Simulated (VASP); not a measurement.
# GaN (C2/c) in VASP: a series of runs

Runs on GaN. Level: PBE. Tasks: single point, relaxation of cell and atoms.

All numbers are computed with VASP 6.6.1; they aren't measurements. Logs are shortened: lines on timing, memory, paths and dates and some standing lists are left out, and cuts for length are marked.

### Step 1. The cell of the first run

It takes space group C2/c (No. 15, monoclinic). Conventional cell: a = 4.831 Å, b = 2.806 Å, c = 4.941 Å, α = 90.00°, β = 109.16°, γ = 90.00°. Ga (site symmetry 2) has 6 N at 1.87 to 2.13 Å within 2.5 Å. Within 2.5 Å of N (site symmetry -1) lie 6 Ga at 1.87 to 2.13 Å.

### Step 2. Single point, PBE

File INCAR:

```
SYSTEM = GaN
ALGO = Normal
EDIFF = 1E-6
ENCUT = 520
GGA = PE
ISIF = 2
ISMEAR = 0
LASPH = .TRUE.
LCHARG = .FALSE.
LREAL = .FALSE.
LWAVE = .FALSE.
NBANDS = 26
NELM = 60
PREC = Accurate
SIGMA = 0.1
```

File KPOINTS:

```
k-points
0
G
  8 8 4
  0 0 0
```

File POSCAR:

```
GaN
1.0
    2.4155413000     -1.4030834100      0.0000000000
    2.4155413000      1.4030834100      0.0000000000
   -1.6216674900      0.0000000000      4.6671980500
Ga N
2 2
Direct
    0.6825720000      0.3174280000      0.7500000000
    0.3174280000      0.6825720000      0.2500000000
    0.5000000000      0.0000000000      0.0000000000
    0.0000000000      0.5000000000      0.5000000000
```

Potentials or basis: VASP PAW PBE potentials, release 64 (Ga_d, N).

Run with:

```sh
> cat potpaw_PBE.64/Ga_d/POTCAR potpaw_PBE.64/N/POTCAR > POTCAR
> mpirun -np 1 vasp_std > vasp.out
```

OUTCAR:

```text
SYSTEM = GaN
   EDIFF = 1E-6
   ENCUT = 520
   GGA = PE
   ISIF = 2
   ISMEAR = 0
   LASPH = .TRUE.
   LREAL = .FALSE.
   NELM = 60
   PREC = Accurate

 ion  position               nearest neighbor table
   1  0.683  0.317  0.750-   3 1.87   4 1.87   4 2.00   3 2.00   4 2.13   3 2.13   2 2.67   2 2.67
                             2 2.86   2 2.86
   2  0.317  0.683  0.250-   4 1.87   3 1.87   4 2.00   3 2.00   4 2.13   3 2.13   1 2.67   1 2.67
                             1 2.86   1 2.86
   3  0.500  0.000  0.000-   2 1.87   1 1.87   2 2.00   1 2.00   2 2.13   1 2.13
   4  0.000  0.500  0.500-   1 1.87   2 1.87   2 2.00   1 2.00   2 2.13   1 2.13

  LATTYP: Found a base centered monoclinic cell.
 ALAT       =     4.8310826000
 B/A-ratio  =     0.5808567256
 C/A-ratio  =     1.0227324798
 COS(beta)  =    -0.3282126374

  Lattice vectors:

 A1 = (   2.4155413000,  -1.4030834100,   0.0000000000)
 A2 = (   2.4155413000,   1.4030834100,   0.0000000000)
 A3 = (  -1.6216674900,   0.0000000000,   4.6671980500)

Analysis of symmetry for initial positions (statically):
=====================================================================
 Subroutine PRICEL returns:
 Original cell was already a primitive cell.

 Routine SETGRP: Setting up the symmetry group for a
 base centered monoclinic supercell.

 Subroutine GETGRP returns: Found  4 space group operations
 (whereof  2 operations were pure point group operations)
 out of a pool of  4 trial point group operations.

The static configuration has the point symmetry S_2 .
 The point group associated with its full space group is C_2h.

Analysis of symmetry for dynamics (positions and initial velocities):
=====================================================================
 Subroutine PRICEL returns:
 Original cell was already a primitive cell.

 Routine SETGRP: Setting up the symmetry group for a
 base centered monoclinic supercell.

 Subroutine GETGRP returns: Found  4 space group operations
 (whereof  2 operations were pure point group operations)
 out of a pool of  4 trial point group operations.

The dynamic configuration has the point symmetry S_2 .
 The point group associated with its full space group is C_2h.

 Subroutine INISYM returns: Found  4 space group operations
 (whereof  2 operations are pure point group operations),
 and found     1 'primitive' translations

----------------------------------------------------------------------------------------

                                     Primitive cell

  volume of cell :      31.6362

  direct lattice vectors                    reciprocal lattice vectors
     2.415541300 -1.403083410  0.000000000     0.206992942 -0.356358002  0.071921894
     2.415541300  1.403083410  0.000000000     0.206992942  0.356358002  0.071921894
    -1.621667490  0.000000000  4.667198050     0.000000000  0.000000000  0.214261317

  length of vectors
     2.793471465  2.793471465  4.940905088     0.418341801  0.418341801  0.214261317

  position of ions in fractional coordinates (direct lattice)
     0.682572000  0.317428000  0.750000000
     0.317428000  0.682572000  0.250000000
     0.500000000  1.000000000  0.000000000
     1.000000000  0.500000000  0.500000000

  ion indices of the primitive-cell ions
   primitive index   ion index
                 1           1
                 2           2
                 3           3
                 4           4

----------------------------------------------------------------------------------------

 KPOINTS: k-points

Automatic generation of k-mesh.
 Grid dimensions read from file:
 generate k-points for:    8    8    4

 Generating k-lattice:

  Cartesian coordinates                     Fractional coordinates (reciprocal lattice)
     0.025874118 -0.044544750  0.008990237     0.125000000 -0.000000000  0.000000000
     0.025874118  0.044544750  0.008990237    -0.000000000  0.125000000  0.000000000
     0.000000000  0.000000000  0.053565329     0.000000000  0.000000000  0.250000000

  Length of vectors
     0.052292725  0.052292725  0.053565329

  Shift w.r.t. Gamma in fractional coordinates (k-lattice)
     0.000000000  0.000000000  0.000000000

 Subroutine IBZKPT returns following result:
 ===========================================

 Found     78 irreducible k-points:

 Following reciprocal coordinates:
            Coordinates               Weight
  0.000000  0.000000  0.000000      1.000000
  0.125000 -0.000000  0.000000      4.000000
  0.250000 -0.000000  0.000000      4.000000
  0.375000 -0.000000 -0.000000      4.000000
  0.500000 -0.000000  0.000000      2.000000
  0.125000  0.125000 -0.000000      2.000000
[... 16 lines left out ...]
  0.125000 -0.000000  0.250000      4.000000
  0.250000 -0.000000  0.250000      4.000000
 [... further k-points ...]
   k-points           NKPTS =     78   k-points in BZ     NKDIM =     78   number of bands    NBANDS=     26
   number of dos      NEDOS =    301   number of ions     NIONS =      4
   total plane-waves  NPLWV =  23040
   dimension x,y,z NGX =    24 NGY =   24 NGZ =   40
   dimension x,y,z NGXF=    48 NGYF=   48 NGZF=   80
   ions per type =               2   2
   NGX,Y,Z   is equivalent  to a cutoff of  14.28, 14.28, 13.46 a.u.
   NGXF,Y,Z  is equivalent  to a cutoff of  28.57, 28.57, 26.92 a.u.
 SYSTEM =  GaN
   PREC   = accura    normal or accurate (medium, high low for compatibility)
   ISTART =      0    job   : 0-new  1-cont  2-samecut
   ICHARG =      2    charge: 1-file 2-atom 10-const
   ISPIN  =      1    spin polarized calculation?
   LNONCOLLINEAR =      F non collinear calculations
   LSORBIT =      F    spin-orbit coupling
   LASPH  =      T    aspherical Exc in radial PAW
   ENCUT  =  520.0 eV  38.22 Ry    6.18 a.u.   5.19  5.19  9.19*2*pi/ulx,y,z
   NELM   =     60;   NELMIN=  2; NELMDL= -5     # of ELM steps
   EDIFF  = 0.1E-05   stopping-criterion for ELM
   LREAL  =      F    real-space projection
   EDIFFG = 0.1E-04   stopping-criterion for IOM
   NSW    =      0    number of steps for IOM
   IBRION =     -1    ionic relax: 0-MD 1-quasi-New 2-CG
   NFREE  =      0    steps in history (QN), initial steepest desc. (CG)
   ISIF   =      2    stress and relaxation
   ISYM   =      2    0-nonsym 1-usesym 2-fastsym
   POTIM  = 0.5000    time-step for ionic-motion
   TEBEG  =    0.0;   TEEND  =   0.0 temperature during run
   PSTRESS=    0.0 pullay stress
   NELECT =      36.0000    total number of electrons
   NUPDOWN=      -1.0000    fix difference up-down
   EMIN   =  10.00;   EMAX   =-10.00  energy-range for DOS
   EFERMI =   0.00;   METHOD = LEGACY
   ISMEAR =     0;   SIGMA  =   0.10  broadening in eV -4-tet -1-fermi 0-gaus
   EFERMI_NEDOS =   21; number of points for ismear=-14 and -15
   IALGO  =     38    algorithm
   IMIX   =      4    mixing-type and parameters
     AMIX     =   0.40;   BMIX     =  1.00
     AMIX_MAG =   1.60;   BMIX_MAG =  1.00
  volume/ion in A,a.u.               =       7.91        53.37
  Fermi-wavevector in a.u.,A,eV,Ry     =   1.709153  3.229831 39.745392  2.921204
  Thomas-Fermi vector in A             =   2.787689
   LORBIT       =      0    0 simple, 1 ext, 2 COOP (PROOUT), +10 PAW based schemes
   GGA     = PE    functional components
   LHFCALC =     F    Hartree Fock is set to
   AEXX    =    0.0000 exact exchange contribution
   IVDW    =     0    specifies the selected vdW correction
   LEPSILON=     F    determine dielectric tensor
   LRPA    =     F    only Hartree local field effects (RPA)
 non-spin polarized calculation
 Gauss-broadening in eV      SIGMA  =   0.10
  energy-cutoff  :      520.00
  volume of cell :       31.64
 maximum number of plane-waves:       864
 NGX is ok and might be reduce to    24
   NGX = 11   NGY = 11   NGZ = 19

 number of electron      35.9999994 magnetization

 Free energy of the ion-electron system (eV)
  ---------------------------------------------------
  ext. energy  EPLUGINS =         0.00000000
  ---------------------------------------------------
  free energy    TOTEN  =       -20.60554942 eV

  energy without entropy =      -20.60554942  energy(sigma->0) =      -20.60554942

 E-fermi :  10.8634     XC(G=0): -14.1072

 val. band max:       10.3850113605   @ k =   0.1250  -0.0000   0.5000
 cond. band min:      12.0202709896   @ k =   0.5000   0.5000  -0.0000
 fundamental gap:      1.6352596291
 Fermi energy:        10.8634451164

 k-point     1 :       0.0000    0.0000    0.0000
  band No.  band energies     occupation
      1      -8.9888      2.00000
      2      -5.4140      2.00000
      3      -4.2475      2.00000
      4      -4.0424      2.00000
      5      -4.0122      2.00000
      6      -3.7962      2.00000
[... 18 lines left out ...]
     25      26.1199      0.00000
     26      26.4734      0.00000

 k-point     2 :       0.1250   -0.0000    0.0000
  band No.  band energies     occupation
      1      -8.6612      2.00000
      2      -5.6396      2.00000
      3      -4.1511      2.00000
      4      -3.9714      2.00000
      5      -3.9066      2.00000
      6      -3.7669      2.00000
[... 18 lines left out ...]
     25      24.9532      0.00000
     26      25.6116      0.00000

 k-point     3 :       0.2500   -0.0000    0.0000
  band No.  band energies     occupation
      1      -7.7593      2.00000
      2      -5.9112      2.00000
      3      -4.0167      2.00000
      4      -3.9116      2.00000
      5      -3.8607      2.00000
      6      -3.8346      2.00000
[... 18 lines left out ...]
     25      23.3356      0.00000
     26      24.6937      0.00000

 k-point     4 :       0.3750   -0.0000   -0.0000
  band No.  band energies     occupation
      1      -6.6682      2.00000
      2      -6.0235      2.00000
      3      -4.0182      2.00000
      4      -3.9135      2.00000
      5      -3.8910      2.00000
      6      -3.7932      2.00000
[... 18 lines left out ...]
     25      23.9837      0.00000
     26      24.3072      0.00000

 k-point     5 :       0.5000   -0.0000    0.0000
  band No.  band energies     occupation
      1      -6.1305      2.00000
      2      -6.1143      2.00000
      3      -4.0547      2.00000
      4      -3.9295      2.00000
      5      -3.8063      2.00000
      6      -3.7986      2.00000
[... 18 lines left out ...]
     25      24.0495      0.00000
     26      24.2324      0.00000

 k-point     6 :       0.1250    0.1250   -0.0000
  band No.  band energies     occupation
      1      -8.6264      2.00000
      2      -5.7114      2.00000
      3      -4.1223      2.00000
      4      -3.9737      2.00000
      5      -3.8727      2.00000
      6      -3.8021      2.00000
[... 427 lines left out ...]
 k-point    21 :       0.5000    0.5000   -0.0000
  band No.  band energies     occupation
      1      -6.5138      2.00000
      2      -5.2251      2.00000
      3      -4.2735      2.00000
      4      -4.1150      2.00000
      5      -4.0150      2.00000
      6      -4.0037      2.00000
[... 18 lines left out ...]
     25      24.0537      0.00000
     26      26.6324      0.00000

 k-point    22 :       0.0000    0.0000    0.2500
  band No.  band energies     occupation
      1      -8.6420      2.00000
      2      -6.2845      2.00000
      3      -4.0632      2.00000
      4      -4.0081      2.00000
      5      -3.9768      2.00000
      6      -3.8330      2.00000
[... 18 lines left out ...]
     25      25.4164      0.00000
     26      25.7857      0.00000

 k-point    23 :       0.1250   -0.0000    0.2500
  band No.  band energies     occupation
      1      -8.2288      2.00000
      2      -6.3976      2.00000
      3      -4.0695      2.00000
      4      -3.9688      2.00000
      5      -3.9014      2.00000
      6      -3.8505      2.00000
[... 18 lines left out ...]
     25      23.0801      0.00000
     26      25.3439      0.00000

 k-point    24 :       0.2500   -0.0000    0.2500
  band No.  band energies     occupation
      1      -7.3932      2.00000
      2      -6.1968      2.00000
      3      -4.0469      2.00000
      4      -3.9577      2.00000
      5      -3.8798      2.00000
      6      -3.8244      2.00000
[... 18 lines left out ...]
     25      22.7185      0.00000
     26      25.5050      0.00000

 [... further k-points ...]
[... 5 lines left out ...]
  --------------------------------------------------------------------------------------
  -------------------------------------------------------------------------------------
  Total       15.4801337     15.5345238     14.6517628      0.0000000      0.0000000      1.3406916
  in kB      783.9730009    786.7275218    742.0211423      0.0000000      0.0000000     67.8977362
  external PRESSURE =     770.9072217 kB  Pullay stress =       0.0000000 kB

 VOLUME and BASIS-vectors are now :
 -----------------------------------------------------------------------------
  energy-cutoff  :      520.00
  volume of cell :       31.64
      direct lattice vectors                 reciprocal lattice vectors
     2.415541300 -1.403083410  0.000000000     0.206992942 -0.356358002  0.071921894
     2.415541300  1.403083410  0.000000000     0.206992942  0.356358002  0.071921894
    -1.621667490  0.000000000  4.667198050     0.000000000  0.000000000  0.214261317

 POSITION                                       TOTAL-FORCE (eV/Angst)
 -----------------------------------------------------------------------------------
      1.19929     -0.51233      3.50040         0.000000     -2.382260      0.000000
      2.01012      0.51233      1.16680        -0.000000      2.382260      0.000000
      1.20777     -0.70154      0.00000        -0.000000     -0.000000      0.000000
      0.39694      0.70154      2.33360        -0.000000     -0.000000      0.000000
 -----------------------------------------------------------------------------------
    total drift:                                0.000000      0.000000      0.000000

  FREE ENERGIE OF THE ION-ELECTRON SYSTEM (eV)
  ---------------------------------------------------
  free  energy   TOTEN  =       -20.6055494200 eV

  energy  without entropy=      -20.6055494200  energy(sigma->0) =      -20.60554942
```

Wall time 60 s (1 thread of Intel Xeon Platinum 8259CL at 2.50GHz (Skylake/Cascade Lake), shared host); peak memory 0.19 GiB.

Results:

* Free energy: -20.6055 eV
* Pressure: 77.1 GPa
* Largest force: 2.382 eV/Å
* Band gap on the k mesh: 1.64 eV (least direct gap 1.90 eV)

Forces on the atoms (eV/Å):
```
Ga   0.000 -2.382  0.000
Ga   0.000  2.382  0.000
N    0.000  0.000  0.000
N    0.000  0.000  0.000
```

Caveat: the cell stands under pressure; forces of over 1 eV/Å act on the atoms, so gaps and moduli don't describe the material at rest.

### Step 3. Relaxation of cell and atoms, PBE

File INCAR:

```
ALGO = Normal
EDIFF = 1E-6
EDIFFG = -0.04
ENCUT = 600
GGA = PE
IBRION = 2
ISIF = 3
ISMEAR = 0
LASPH = T
LCHARG = F
LREAL = F
LWAVE = F
NELM = 60
NSW = 90
PREC = Accurate
SIGMA = 0.1
```

File KPOINTS:

```
k-points
0
Gamma
  8 8 4
```

POSCAR is that of step 2.

Potentials or basis: VASP PAW PBE potentials, release 64 (Ga_d, N).

Run with:

```sh
> cat potpaw_PBE.64/Ga_d/POTCAR potpaw_PBE.64/N/POTCAR > POTCAR
> mpirun -np 1 vasp_std > vasp.out
```

Wall time 6.2 min (1 thread of Intel Xeon Platinum 8259CL at 2.50GHz (Skylake/Cascade Lake), shared host); peak memory 0.2 GiB.

Results (log left out):

* Free energy: -22.4054 eV
* Relaxed volume: 9.76 Å³/atom
* Relaxed cell: a = 3.020 Å, b = 3.020 Å, c = 5.225 Å, α = 106.57°, β = 106.57°, γ = 60.14°
* Space group after relaxing (to 0.1 Å): Fm-3m (No. 225)
* Energy gained by relaxing: 449.1 meV/atom
* Ionic steps: 11
* Pressure after relaxing: -0.1 GPa
* Largest force after relaxing: 0.009 eV/Å
* Band gap on the k mesh: 0.37 eV (least direct gap 0.52 eV)

Forces in eV/Å, atoms in the order of the input:
```
Ga   0.000  0.009  0.000
Ga   0.000 -0.009  0.000
N    0.000  0.000  0.000
N    0.000  0.000  0.000
```

Stress tensor (GPa, compression positive):
```
 0.05  0.00 -0.31
 0.00 -0.38  0.00
-0.31  0.00  0.08
```

Step by step:
```csv
step,energy change (eV),largest force (eV/Å),pressure (GPa),volume (Å³)
1,0.0000,2.3819,77.08,31.64
2,-0.0850,0.0202,-30.75,52.44
3,-1.6840,0.5930,-3.73,40.16
4,-1.6885,0.6305,-2.24,39.80
5,-1.6892,0.6566,-1.02,39.55
6,-1.7318,0.5488,-0.59,39.31
7,-1.7541,0.3674,0.82,38.94
8,-1.7816,0.1920,0.40,38.97
9,-1.7949,0.0498,0.02,39.00
10,-1.7950,0.0395,0.09,39.00
11,-1.7964,0.0089,-0.08,39.03
```

Final structure:
```
Ga N
1.0
     2.61375   -1.51345    0.00817
     2.61375    1.51345    0.00817
    -1.73769    0.00000    4.92741
Ga N
2 2
Direct
  0.75058 0.24942 0.75000
  0.24942 0.75058 0.25000
  0.50000 0.00000 0.00000
  0.00000 0.50000 0.50000
```

Levels at points of the mesh, in eV from the valence-band top:
```
           k point  band 15  band 16  band 17  band 18  band 19  band 20  band 21  band 22
(0.00, 0.00, 0.00)    -0.45    -0.45    -0.17    -0.15     1.88     4.56     8.87     8.96
(0.50, 0.00, 0.00)    -3.28    -3.28    -1.72    -1.72     3.78     3.79     8.24     8.24
(0.50, 0.50, 0.00)    -2.93    -2.92    -0.17    -0.15     0.37     4.57     7.77     8.88
(0.00, 0.00, 0.50)    -0.35    -0.35    -0.34    -0.34     4.59     4.59     9.41     9.41
(0.50, 0.00, 0.50)    -2.93    -2.87    -0.17    -0.15     0.41     4.57     7.82     8.88
(0.50, 0.50, 0.50)    -3.25    -3.25    -1.74    -1.74     3.75     3.75     8.23     8.23
```

Caveat: the volume moved by over 15 % at a fixed basis, so the end points are rough. A k mesh can miss the band edges.
